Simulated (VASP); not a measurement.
# HF: screened Coulomb integrals of an active space by constrained RPA

HF, molecule in box, 2 atoms in the cell. PBE, constrained RPA for the effective Coulomb interaction; PAW potentials F_GW, H_GW (PBE set).

| Bond length | Screened U within a state, mean (eV) | Screened U' between states, mean (eV) | Screened J (eV) | Bare U within a state, mean (eV) | Bare U' between states, mean (eV) | Time (s) |
|---|---|---|---|---|---|---|
| 0.828 Å, 0.90 times that of the relaxed molecule | 13.64 | 9.94 | 0.44 | 18.20 | 12.38 | 49 |
| 0.920 Å, 1.00 times that of the relaxed molecule | 13.49 | 10.03 | 0.46 | 18.23 | 12.63 | 51 |
| 1.058 Å, 1.15 times that of the relaxed molecule | 13.54 | 10.43 | 0.46 | 18.65 | 13.44 | 60 |
| 1.196 Å, 1.30 times that of the relaxed molecule | 13.74 | 11.12 | 0.55 | 19.31 | 14.59 | 55 |
| 1.380 Å, 1.50 times that of the relaxed molecule | 13.93 | 11.46 | 0.58 | 20.12 | 15.37 | 58 |
| 1.656 Å, 1.80 times that of the relaxed molecule | 13.63 | 11.28 | 0.58 | 20.47 | 15.49 | 70 |
| 2.024 Å, 2.20 times that of the relaxed molecule | 13.00 | 10.86 | 0.59 | 20.49 | 15.26 | 84 |

Limits: the cutoff lies under the usual one of these potentials, so the numbers hold a basis-set error; row 1: the periodic box is only 5.76 Å wide at its narrowest and no larger one was tried; row 2: the periodic box is only 5.79 Å wide at its narrowest and no larger one was tried; row 3: the periodic box is only 5.83 Å wide at its narrowest and no larger one was tried; row 4: the periodic box is only 5.88 Å wide at its narrowest and no larger one was tried; row 5: the periodic box is only 5.93 Å wide at its narrowest and no larger one was tried.

## Input of the first row

INCAR.step1:
```
SYSTEM = HF
ENCUT    = 420            ! plane-wave cutoff, eV
PREC     = Accurate       ! precision mode
ISMEAR   = -1             ! smearing method
SIGMA    = 0.02           ! smearing width, eV
LASPH    = .TRUE.         ! aspherical terms in the spheres
EDIFF    = 1E-7           ! SCF threshold, eV
GGA      = PE             ! functional
ALGO     = Normal         ! electronic algorithm
NELM     = 150            ! most SCF steps
LWAVE    = .TRUE.         ! write WAVECAR
LCHARG   = .FALSE.        ! write CHGCAR
```

INCAR.step2, as INCAR.step1 but for:
```
- ALGO = Normal
- NELM = 150
+ ALGO = Exact
+ NELM = 1
+ NBANDS = 124
+ LOPTICS = .TRUE.
```

INCAR.step3:
```
SYSTEM = HF
ENCUT    = 420            ! plane-wave cutoff, eV
PREC     = Accurate       ! precision mode
ISMEAR   = -1             ! smearing method
SIGMA    = 0.02           ! smearing width, eV
LASPH    = .TRUE.         ! aspherical terms in the spheres
GGA      = PE             ! functional
ALGO     = CRPA           ! electronic algorithm
NBANDS   = 124            ! bands
ENCUTGW  = 90             ! cutoff of the response function
PRECFOCK = Fast         
LOCALIZED_BASIS= BLOCH        
LWAVE    = .FALSE.        ! write WAVECAR
LCHARG   = .FALSE.        ! write CHGCAR
NCRPA_BANDS= 3 4 5        
NTARGET_STATES= 3 4 5         
```

KPOINTS:
```
k-points
0
Gamma
  1 1 1
```

POSCAR:
```
HF
1.0
    6.2000000000      0.0000000000      0.0000000000
    0.0000000000      5.7600000000      0.0000000000
    0.0000000000      0.0000000000      5.8500000000
F H
1 1
Direct
    0.4433871000      0.5225937500      0.4697846200
    0.5566129000      0.4774062500      0.5302153800
```

Commands (each step's output is kept before the next begins):
```
cat potpaw_PBE.64/F_GW/POTCAR potpaw_PBE.64/H_GW/POTCAR > POTCAR
cp INCAR.step1 INCAR
mpirun -np 4 vasp_std > vasp.out
cp INCAR.step2 INCAR
mpirun -np 4 vasp_std > vasp.out
cp INCAR.step3 INCAR
mpirun -np 4 vasp_std > vasp.out
```

VASP 6.6.1 took 49 s on 4 cores (Intel Xeon Platinum 8488C (Sapphire Rapids)), a shared host.
